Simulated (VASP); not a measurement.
The system is Cr.

```
CELL_PARAMETERS angstrom
-1.40000 1.40000 1.40000
1.40000 -1.40000 1.40000
1.40000 1.40000 -1.40000
ATOMIC_POSITIONS crystal
Cr 0.00000 0.00000 0.00000
```

The cell was built by a generator and needn't be a form met in nature.

- Program: VASP 6.6.1
- Task: relaxation of cell and atoms
- Functional: r2SCAN
- Dispersion: rVV10
- Potentials or basis: VASP PAW PBE potentials, release 64 (Cr_pv)
- Cutoff: 600 eV
- k mesh: 20 × 20 × 20
- Occupations: methfessel-paxton, width 0.1 eV
- Spin: no spin polarisation

At the start: pressure 7.9 GPa; volume 10.98 Å³/atom.

How do energy, volume and symmetry change on relaxing?

Over 4 steps the energy falls by 7.1 meV/atom and the volume is 11.27 Å³/atom (+2.7 %); space group Im-3m (No. 229, to 0.05 Å).

Step by step:
```tsv
step	energy change (eV)	largest force (eV/Å)	pressure (GPa)	volume (Å³)
1	0.0000	0.0000	7.90	10.98
2	0.0176	0.0000	-12.87	11.86
3	-0.0071	0.0000	-0.11	11.27
4	-0.0071	0.0000	0.04	11.27
```

Final structure:
```xyz
1
Lattice="-1.4123 1.4123 1.4123 1.4123 -1.4123 1.4123 1.4123 1.4123 -1.4123" Properties=species:S:1:pos:R:3 pbc="T T T"
Cr    0.0000    0.0000    0.0000
```

Caveat: the PAW data sets were made with another functional, which shifts forces and pressure a little; the run has no spin polarisation.

Timing: the VASP run behind this took 3.5 min on one MPI rank of Intel Xeon 6975P-C (Granite Rapids). The command was `mpirun -np 1 vasp_std > vasp.out`. The host was shared with other jobs.
